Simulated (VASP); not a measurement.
# A VASP study of Ba2CuP2O8 (PBEsol): structure first, properties next, part 3 of 6

What structure and properties does PBEsol give Ba2CuP2O8, and how near are they to the measured ones? The start is a computed cell from the Materials Project.

VASP 6.6.1; PBEsol, no spin polarisation; plane waves and PAW (Ba_sv, Cu, P, O).

Still holding for the runs below: This run has no spin polarisation, although Cu can carry a moment. Its electron count is odd, so without a moment it is a metal by construction. The k-mesh is coarse for a metal. Oxides and halides of Cu are often magnetic insulators, and a metal at this level, without U or exact exchange, may be an artefact.

So far. Step 2 (Full relaxation (PBEsol)): It ends with a largest force of 0.007 eV/Å and a pressure of 0.01 GPa. Step 3 (Second relaxation): It ends with a largest force of 0.008 eV/Å and a pressure of -0.04 GPa. The volume moved by under 0.01 %: the run met its threshold at the first step.

## Step 4: Density, ELF and potential (PBEsol)

A single point on the relaxed cell gives a clean self-consistent state, with density, ELF and potential written out.

The input, INCAR:

```
SYSTEM = Ba2CuP2O8
PREC = Accurate
ENCUT = 520
EDIFF = 1E-06
NELM = 100
ISMEAR = 0
SIGMA = 0.05
LREAL = .FALSE.
ALGO = Normal
GGA = PS
NBANDS = 57
LASPH = .TRUE.
LORBIT = 11
LWAVE = .FALSE.
LCHARG = .TRUE.
NCORE = 2
ISIF = 2
LELF = .TRUE.
LVHAR = .TRUE.
```

The input, POSCAR:

```
Ba2CuP2O8
1.0
    6.0860134183     -2.5688745498      0.0062381282
    6.0860134183      2.5688745498      0.0062381282
   -1.8552236620      0.0000000000      6.6223624412
Ba Cu P O
2 1 2 8
Direct
    0.8258499713      0.8258499713      0.7853591777
    0.1741500287      0.1741500287      0.2146408223
    0.5000000000      0.5000000000      0.5000000000
    0.8672792378      0.8672792378      0.2983787913
    0.1327207622      0.1327207622      0.7016212087
    0.8776098226      0.3662394118      0.5598846417
    0.6337605882      0.1223901774      0.4401153583
    0.1223901774      0.6337605882      0.4401153583
    0.3662394118      0.8776098226      0.5598846417
    0.7446555571      0.7446555571      0.1561683971
    0.0455819312      0.0455819312      0.8242725014
    0.9544180688      0.9544180688      0.1757274986
    0.2553444429      0.2553444429      0.8438316029
```

The input, KPOINTS:

```
Automatic mesh
0
Gamma
4 4 3
0 0 0
```

The projector-augmented-wave data sets are Ba_sv, Cu, P and O (PBE family, release 64).

The run is started by

```bash
> mpirun -np 8 vasp_std
```

Log:

```text
[banner, memory and clock lines left out]
running    8 mpi-ranks, on    1 nodes
 distrk:  each k-point on    8 cores,    1 groups
 distr:  one band on    2 cores,    4 groups

 POSCAR found type information on POSCAR BaCuP O
 POSCAR found :  4 types and      13 ions
 [... a notice as in an earlier step ...]

 LDA part: xc-table for (Slater+PW92), standard interpolation
|                                                                             |
|           W    W    AA    RRRRR   N    N  II  N    N   GGGG   !!!           |
|           W    W   A  A   R    R  NN   N  II  NN   N  G    G  !!!           |
|           W    W  A    A  R    R  N N  N  II  N N  N  G       !!!           |
|           W WW W  AAAAAA  RRRRR   N  N N  II  N  N N  G  GGG   !            |
|           WW  WW  A    A  R   R   N   NN  II  N   NN  G    G                |
|           W    W  A    A  R    R  N    N  II  N    N   GGGG   !!!           |
|                                                                             |
|     The number of bands has been changed from the values supplied in        |
|     The orbitals not found in the WAVECAR file will be initialized with     |
|     random numbers, which is usually adequate. For correlated               |
|     calculations, however, you should redo the groundstate calculation.     |
|     I found NBANDS = 57. Now, NBANDS = 60.                                  |
|                                                                             |

 POSCAR, INCAR and KPOINTS ok, starting setup
 FFT: planning ... GRIDC
 FFT: planning ... GRID_SOFT
 FFT: planning ... GRID
 WAVECAR not read
 entering main loop
       N       E                     dE             d eps       ncg     rms          rms(c)
DAV:   1     0.944550859590E+03    0.94455E+03   -0.41046E+04  2040   0.148E+03
DAV:   2     0.159626947830E+02   -0.92859E+03   -0.84895E+03  2408   0.384E+02
DAV:   3    -0.102465293981E+03   -0.11843E+03   -0.11621E+03  2688   0.156E+02
DAV:   4    -0.107794135167E+03   -0.53288E+01   -0.52936E+01  3144   0.325E+01
DAV:   5    -0.108010289922E+03   -0.21615E+00   -0.21582E+00  3016   0.511E+00    0.349E+01
DAV:   6    -0.974877861223E+02    0.10523E+02   -0.11368E+02  3016   0.760E+01    0.214E+01
DAV:   7    -0.940492737163E+02    0.34385E+01   -0.21450E+01  2864   0.105E+02    0.948E+00
DAV:   8    -0.939079712338E+02    0.14130E+00   -0.43520E+00  3376   0.186E+01    0.321E+00
DAV:   9    -0.939153436976E+02   -0.73725E-02   -0.39968E-01  2600   0.257E+00    0.921E-01
DAV:  10    -0.939315363888E+02   -0.16193E-01   -0.31006E-02  2752   0.891E-01    0.399E-01
DAV:  11    -0.939374748306E+02   -0.59384E-02   -0.36440E-03  2688   0.325E-01    0.190E-01
DAV:  12    -0.939406139999E+02   -0.31392E-02   -0.23435E-03  2536   0.265E-01    0.642E-02
DAV:  13    -0.939413174816E+02   -0.70348E-03   -0.58498E-04  2560   0.141E-01    0.289E-02
DAV:  14    -0.939414167198E+02   -0.99238E-04   -0.94810E-05  2880   0.876E-02    0.227E-02
DAV:  15    -0.939414534055E+02   -0.36686E-04   -0.50742E-05  2736   0.781E-02    0.101E-02
DAV:  16    -0.939414572514E+02   -0.38459E-05   -0.12731E-05  2872   0.429E-02    0.519E-03
DAV:  17    -0.939414572576E+02   -0.62328E-08   -0.20747E-06  2080   0.141E-02
   1 F= -.93941457E+02 E0= -.93936306E+02  d E =-.103020E-01
```

The job ended after 26 s (8 MPI ranks of Intel Xeon 6975P-C (Granite Rapids), shared host; peak memory 1.4 GiB; 3.4 min of CPU time).

Parts of OUTCAR (step 4):

```text
The static configuration has the point symmetry C_2h.

 Found     17 irreducible k-points:

   k-points           NKPTS =     17   k-points in BZ     NKDIM =     17   number of bands    NBANDS=     60

   NELECT =      89.0000    total number of electrons

 E-fermi :   2.1147

 k-point     1 :       0.0000    0.0000    0.0000
  band No.  band energies     occupation
    ...
     40       0.2975      2.00000
     41       0.3853      2.00000
     42       0.3877      2.00000
     43       0.5393      2.00000
     44       0.9016      2.00000
     45       2.3453      0.00000
     46       5.4458      0.00000
     47       6.8498      0.00000
     48       7.7308      0.00000
     49       8.2806      0.00000
    ...

 k-point     2 :       0.2500   -0.0000   -0.0000
  band No.  band energies     occupation
    ...
     41       0.2973      2.00000
     42       0.5826      2.00000
     43       0.6809      2.00000
     44       0.8324      2.00000
     45       2.0949      1.42554
     46       6.2330      0.00000
     47       7.2113      0.00000
     48       7.6681      0.00000
     49       7.8830      0.00000
     50       7.9981      0.00000
    ...

  Total       -0.0511438     -0.0390054     -0.0358698      0.0000000      0.0000000     -0.0064110
  in kB       -0.3956034     -0.3017112     -0.2774571      0.0000000      0.0000000     -0.0495901
  external PRESSURE =      -0.3249239 kB  Pullay stress =       0.0000000 kB

 POSITION                                       TOTAL-FORCE (eV/Angst)
 -----------------------------------------------------------------------------------
      8.59525      0.00000      5.21124         0.002046      0.000000      0.002645
      1.72155      0.00000      1.42360        -0.002046      0.000000     -0.002645
      5.15840      0.00000      3.31742        -0.000000      0.000000      0.000000
     10.00299      0.00000      1.98679        -0.000507      0.000000     -0.002089
      0.31382      0.00000      4.64805         0.000507      0.000000      0.002089
      6.53137     -1.31365      3.71552        -0.000121      0.005408     -0.002260
      3.78543     -1.31365      2.91932         0.000121      0.005408      0.002260
      3.78543      1.31365      2.91932         0.000121     -0.005408      0.002260
      6.53137      1.31365      3.71552        -0.000121     -0.005408     -0.002260
      8.77424      0.00000      1.04349         0.006764      0.000000      0.004334
     -0.97439      0.00000      5.45920        -0.005464      0.000000     -0.000582
     11.29119      0.00000      1.17564         0.005464      0.000000      0.000582
      1.54256      0.00000      5.59134        -0.006764      0.000000     -0.004334
 -----------------------------------------------------------------------------------
    total drift:                               -0.000000     -0.000000      0.000000

  FREE ENERGIE OF THE ION-ELECTRON SYSTEM (eV)
  ---------------------------------------------------
  free  energy   TOTEN  =       -93.9414572576 eV

  energy  without entropy=      -93.9311552681  energy(sigma->0) =      -93.93630626

 total charge
# of ion       s       p       d       tot
------------------------------------------
    1        1.994   5.630   0.248   7.872
    2        1.994   5.630   0.248   7.872
    3        0.358   0.367   9.129   9.854
    4        0.920   1.515   0.000   2.434
    5        0.920   1.515   0.000   2.434
    6        1.560   3.545   0.000   5.105
    7        1.560   3.545   0.000   5.105
    8        1.560   3.545   0.000   5.105
    9        1.560   3.545   0.000   5.105
   10        1.565   3.543   0.000   5.108
   11        1.567   3.569   0.000   5.136
   12        1.567   3.569   0.000   5.136
   13        1.565   3.543   0.000   5.108
--------------------------------------------------
tot         18.692  43.060   9.626  71.378

[... 7 parts as in an earlier step ...]

[... 5 further parts left out ...]
```

This step gave:

| Property | Result |
| --- | --- |
| SCF cycles | 17 |
| bands | 60 |
| pressure | -0.03249 GPa |

Valence electrons inside each PAW sphere by angular momentum. Sphere charges, by row:

```
atom  s (e)  p (e)  d (e)  tot (e)
 Ba1  1.994   5.63  0.248    7.872
 Ba2  1.994   5.63  0.248    7.872
 Cu3  0.358  0.367  9.129    9.854
  P4   0.92  1.515      0    2.434
  P5   0.92  1.515      0    2.434
  O6   1.56  3.545      0    5.105
  O7   1.56  3.545      0    5.105
  O8   1.56  3.545      0    5.105
  O9   1.56  3.545      0    5.105
 O10  1.565  3.543      0    5.108
 O11  1.567  3.569      0    5.136
 O12  1.567  3.569      0    5.136
 O13  1.565  3.543      0    5.108
```

Valence density in the ac plane of the conventional cell at fractional y = 0.000, with atoms of Ba and Cu and P and O within 0.2 Å of it. It is the smooth field of the valence electrons, not physical close to the nuclei.

Values in units of 1e0 e/Å³, 10 rows by 16 columns, each cell a mean:
```
0.7 0.9 0.2 0.7 1.8 0.3 0.0 0.0 0.0 0.0 0.0 0.1 0.3 0.7 0.4 0.1
4.8 3.3 0.6 3.0 5.1 0.4 0.0 0.0 0.0 0.0 0.0 0.1 1.0 1.0 0.9 0.4
2.3 1.5 0.4 1.5 1.0 0.1 0.0 0.0 0.0 0.0 0.0 0.3 1.2 1.0 0.7 0.4
0.3 0.4 0.4 0.3 0.1 0.0 0.0 0.2 0.6 0.2 0.1 0.2 0.7 0.7 0.2 0.1
0.1 0.3 0.3 0.1 0.0 0.0 0.1 4.4 8.2 0.5 0.1 0.0 0.1 0.1 0.1 0.1
0.1 0.1 0.1 0.1 0.1 0.1 0.2 4.4 4.5 0.2 0.0 0.0 0.1 0.3 0.4 0.1
0.2 0.2 0.8 1.0 0.3 0.1 0.1 0.2 0.2 0.0 0.0 0.1 0.3 0.4 0.4 0.5
0.8 0.6 1.0 1.1 0.5 0.0 0.0 0.0 0.0 0.0 0.1 1.3 2.5 0.8 1.4 3.7
0.6 0.6 1.2 1.0 0.2 0.0 0.0 0.0 0.0 0.0 0.2 3.9 3.9 0.5 2.0 4.8
0.1 0.2 0.5 0.3 0.1 0.0 0.0 0.0 0.0 0.0 0.1 0.8 0.5 0.2 0.4 0.5
```
Columns run along a (12.2 Å), rows up along c (6.9 Å), edges of the conventional cell, whose origin can differ from the input's. Atoms in or near the plane, at fractional coordinates: Ba at (0.83, 0.79), Ba at (0.17, 0.21), Cu at (0.50, 0.50), P at (0.87, 0.30), P at (0.13, 0.70), O at (0.74, 0.16), O at (0.05, 0.82), O at (0.95, 0.18), O at (0.26, 0.84).

Electrostatic potential energy in the ac plane of the conventional cell at fractional y = 0.000, with atoms of Ba and Cu and P and O within 0.2 Å of it. With pseudopotentials it is smooth inside the atoms' cores, unlike the true potential.

Ten even steps from '0' (-56 eV) to '9' (5 eV), each cell a mean:
```
9999999999999999999999999998888899
9658999843799999999999999987667899
5105888401599999999999999876556799
2004435302799999999999998764356799
6342001668999999999999998764457899
9850002799999999999999998765567899
9850005899999999888999999877788999
9874368999999998544799999888899999
9988889999999985212699999999999999
9999999999999973102699999999999999
9999998899999984225899999999877789
9999887788999997568999999998511489
9998776678999999999999999996000179
9998655568999999999999999984000367
7987543568999999999999997334102311
7987544678999999999999982106666111
9987666789999999999999982138888325
9988777899999999999999997689999889
9999888999999999999999999999999999
```
Columns run along a (12.2 Å; values clipped at the 3rd and 97th percentile), rows up along c (6.9 Å), edges of the conventional cell, whose origin can differ from the input's. Atoms in or near the plane, at fractional coordinates: Ba at (0.83, 0.79), Ba at (0.17, 0.21), Cu at (0.50, 0.50), P at (0.87, 0.30), P at (0.13, 0.70), O at (0.74, 0.16), O at (0.05, 0.82), O at (0.95, 0.18), O at (0.26, 0.84).

ELF in the ac plane of the conventional cell at fractional y = 0.000, with atoms of Ba and Cu and P and O within 0.2 Å of it. It is the smooth field of the valence electrons, not physical close to the nuclei.

Values, 10 rows by 16 columns, each cell a mean:
```
0.58 0.63 0.17 0.50 0.80 0.60 0.10 0.00 0.00 0.01 0.09 0.16 0.38 0.68 0.47 0.12
0.70 0.70 0.45 0.68 0.68 0.65 0.09 0.00 0.01 0.01 0.01 0.31 0.84 0.72 0.76 0.39
0.76 0.66 0.37 0.72 0.70 0.35 0.02 0.05 0.09 0.05 0.03 0.43 0.83 0.71 0.63 0.43
0.35 0.34 0.27 0.27 0.17 0.03 0.03 0.15 0.18 0.10 0.04 0.21 0.77 0.68 0.19 0.12
0.08 0.21 0.18 0.06 0.01 0.02 0.07 0.10 0.04 0.10 0.04 0.03 0.13 0.08 0.07 0.04
0.03 0.05 0.12 0.28 0.09 0.04 0.09 0.09 0.10 0.09 0.02 0.01 0.06 0.21 0.28 0.14
0.28 0.19 0.73 0.85 0.44 0.04 0.07 0.16 0.16 0.04 0.04 0.25 0.37 0.29 0.32 0.49
0.60 0.53 0.70 0.75 0.62 0.04 0.03 0.06 0.04 0.01 0.32 0.74 0.74 0.51 0.65 0.71
0.46 0.62 0.80 0.83 0.37 0.01 0.00 0.00 0.00 0.05 0.55 0.75 0.66 0.40 0.69 0.70
0.11 0.25 0.50 0.32 0.27 0.21 0.02 0.00 0.00 0.04 0.42 0.75 0.50 0.11 0.40 0.48
```
Columns run along a (12.2 Å), rows up along c (6.9 Å), edges of the conventional cell, whose origin can differ from the input's. Atoms in or near the plane, at fractional coordinates: Ba at (0.83, 0.79), Ba at (0.17, 0.21), Cu at (0.50, 0.50), P at (0.87, 0.30), P at (0.13, 0.70), O at (0.74, 0.16), O at (0.05, 0.82), O at (0.95, 0.18), O at (0.26, 0.84).

In this run the pressure is -0.03 GPa, small enough to go on.

(Part 3 of 6 ends here.)

[Lines on the potential files, build, host, timing and source positions are cut from VASP's logs without a mark.]

[Logs are printed without paths, hosts, clocks, repeated set-up lines and the standing remarks that a program may print on its own settings, such as how far it seeks lower states.]

[Hosts, paths, dates, database ids (printed as entryN), source tags and the programs' standing remarks are cut or masked in the printed files.]

[A measured line is paired with the nearest computed mode of its activity, which favours agreement.]

[In band tables of VASP the shares of atoms and orbitals are scaled to a sum of 1 inside the atoms' spheres.]
